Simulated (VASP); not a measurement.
A cell of InN (zinc blende) near equilibrium:

```yaml
crystal:
  lattice:
    - [0.00000, 2.52605, 2.52605]
    - [2.52605, 0.00000, 2.52605]
    - [2.52605, 2.52605, 0.00000]
  atoms:
    - { symbol: In, position: [0.00000, 0.00000, 0.00000] }
    - { symbol: N, position: [0.25000, 0.25000, 0.25000] }
```

All values below come from PBE GGA, VASP's PBE PAW potentials (set 64) (plane waves; VASP).

| run | ΔE (meV/atom) | σxx | σyy | σzz | largest shear component, with its sign (GPa) | largest force (eV/Å) |
|---|---|---|---|---|---|---|
| as it is | 0.0 | -0.08 | -0.08 | -0.08 | 0.00 | 0.000 |
| after one change | 74.9 | -10.85 | -10.85 | -10.85 | 0.00 | 0.000 |
Stress is in GPa, positive when the cell is compressed.

Q: What was changed between the two runs?
A. isotropic strain of -0.5 %
B. biaxial strain of +2.0 % in the xy plane
C. isotropic strain of +4.0 %
D. atom 1 (In) moved by 0.200 Å along x

A: C, isotropic strain of +4.0 %

The compound is InN in the zinc blende structure, a metastable form; wurtzite is the usual one.
